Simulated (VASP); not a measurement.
These are r2SCAN meta-GGA, VASP's PBE PAW potentials (set 64) (plane waves; VASP 6.6.1) values and carry that method's errors.

VASP input:

File KPOINTS:
```
Automatic mesh
0
Gamma
5 5 5
0 0 0
```

**POSCAR**
```
KHgF3
1.0
  3.2019650000  -3.2080950000   0.0000000000
  3.2019650000   3.2080950000   0.0000000000
  0.0000000000   0.0000000000   4.5243900000
K Hg F
1 1 3
Cartesian
  0.0000000000   0.0000000000   2.2621950000
  3.2019650000   0.0000000000   0.0000000000
  1.6009825000   1.6040475000   0.0000000000
  1.6009825000  -1.6040475000   0.0000000000
  3.2019650000   0.0000000000   2.2621950000
```

### INCAR
```
# general
SYSTEM  = KHgF3
PREC    = Accurate
ENCUT   = 520
LREAL   = .False.
LASPH   = .True.

# electronic loop
EDIFF   = 1E-6
NELM    = 100
ALGO    = Normal
LMAXMIX = 6
LMIXTAU = .True.

# smearing
ISMEAR  = 0
SIGMA   = 0.05

# functional
METAGGA = R2SCAN

# ions
IBRION  = 2
NSW     = 60
ISIF    = 3
EDIFFG  = -0.02

# output
LWAVE   = .False.
LCHARG  = .False.
```

POTCAR, in this order: K_sv Hg F (PBE.64 set). Program: vasp_std.

The resulting files:

File OSZICAR:
```
       N       E                     dE             d eps       ncg     rms          rms(c)
DAV:   1     0.306917284332E+03    0.30692E+03   -0.23176E+04  1350   0.164E+03
DAV:   2    -0.660585549154E+02   -0.37298E+03   -0.36592E+03  1619   0.435E+02
DAV:   3    -0.900196262190E+02   -0.23961E+02   -0.23858E+02  1865   0.113E+02
DAV:   4    -0.910453075201E+02   -0.10257E+01   -0.10239E+01  2206   0.138E+01
DAV:   5    -0.910528262836E+02   -0.75188E-02   -0.75174E-02  1740   0.109E+00    0.134E+01
DAV:   6    -0.785090226460E+02    0.12544E+02   -0.94399E+00  1896   0.340E+01    0.140E+01
DAV:   7    -0.743079268653E+02    0.42011E+01   -0.13325E+00  1791   0.114E+01    0.905E+00
DAV:   8    -0.810685898476E+02   -0.67607E+01   -0.23639E+00  1503   0.123E+01    0.309E+00
DAV:   9    -0.764191668786E+02    0.46494E+01   -0.58365E-01  1361   0.750E+00    0.148E+00
DAV:  10    -0.777546654149E+02   -0.13355E+01   -0.40049E-01  1377   0.665E+00    0.179E+00
DAV:  11    -0.751255578899E+02    0.26291E+01   -0.73208E-01  1354   0.805E+00    0.453E-01
DAV:  12    -0.751414722554E+02   -0.15914E-01   -0.36430E-02  1896   0.206E+00    0.757E-01
DAV:  13    -0.751629010083E+02   -0.21429E-01   -0.33771E-03  1445   0.625E-01    0.838E-01
DAV:  14    -0.751651360103E+02   -0.22350E-02   -0.16684E-04  2107   0.139E-01    0.834E-01
DAV:  15    -0.751561046289E+02    0.90314E-02   -0.29761E-02  1618   0.157E+00    0.736E-01
DAV:  16    -0.751589550063E+02   -0.28504E-02   -0.16966E-02  1352   0.152E+00    0.349E-01
DAV:  17    -0.751703698619E+02   -0.11415E-01   -0.77417E-03  1352   0.883E-01    0.116E-01
DAV:  18    -0.751730700868E+02   -0.27002E-02   -0.92155E-04  1562   0.364E-01    0.458E-02
DAV:  19    -0.751729125803E+02    0.15751E-03   -0.81828E-04  1366   0.309E-01    0.702E-02
DAV:  20    -0.751734997746E+02   -0.58719E-03   -0.10655E-04  1376   0.111E-01    0.914E-02
DAV:  21    -0.751736174618E+02   -0.11769E-03   -0.46695E-05  1535   0.703E-02    0.524E-02
DAV:  22    -0.751736261886E+02   -0.87267E-05   -0.14141E-05  1408   0.480E-02    0.378E-02
DAV:  23    -0.751736380070E+02   -0.11818E-04   -0.40336E-06  1266   0.208E-02    0.229E-02
DAV:  24    -0.751736399123E+02   -0.19053E-05   -0.92613E-07  1040   0.145E-02    0.584E-03
DAV:  25    -0.751736402512E+02   -0.33891E-06   -0.62743E-07  1108   0.927E-03
   1 F= -.75173640E+02 E0= -.75173640E+02  d E =-.751736E+02
```

### OUTCAR
```
------------------------ aborting loop because EDIFF is reached ----------------------------------------
  FORCE on cell =-STRESS in cart. coord.  units (eV):
  Direction    XX          YY          ZZ          XY          YZ          ZX
  --------------------------------------------------------------------------------------
  Total        0.0028049     -0.0122612      0.0687338      0.0000000      0.0000000      0.0000000
  in kB        0.0483469     -0.2113445      1.1847517      0.0000000      0.0000000      0.0000000
  external PRESSURE =       0.3405847 kB  Pullay stress =       0.0000000 kB
  volume of cell :       92.95
      direct lattice vectors                 reciprocal lattice vectors
     3.201965000 -3.208095000  0.000000000     0.156154112 -0.155855734  0.000000000
     3.201965000  3.208095000  0.000000000     0.156154112  0.155855734  0.000000000
     0.000000000  0.000000000  4.524390000     0.000000000  0.000000000  0.221024271
 POSITION                                       TOTAL-FORCE (eV/Angst)
 -----------------------------------------------------------------------------------
      0.00000      0.00000      2.26220         0.000000      0.000000      0.000000
      3.20196      0.00000      0.00000        -0.000000     -0.000000      0.000000
      1.60098      1.60405      0.00000         0.000000      0.000000      0.000000
      1.60098     -1.60405      0.00000         0.000000      0.000000      0.000000
      3.20196      0.00000      2.26220        -0.000000     -0.000000      0.000000
 -----------------------------------------------------------------------------------
    total drift:                                0.000000      0.000000     -0.000000
  FREE ENERGIE OF THE ION-ELECTRON SYSTEM (eV)
  ---------------------------------------------------
  free  energy   TOTEN  =       -75.1736402512 eV

  energy  without entropy=      -75.1736402512  energy(sigma->0) =      -75.17364025

 reached required accuracy - stopping structural energy minimisation
```
(Selected blocks of OUTCAR.)

The structure comes from a computed database's KHgF3 entry (Cmmm); how it stands against other phases isn't given here. Cell and ions were free to relax at this level within the starting symmetry, which holds the forces on the ions at zero; the run met its stopping criterion at the first step, so the cell stayed as given. The start is the result of an earlier pass.
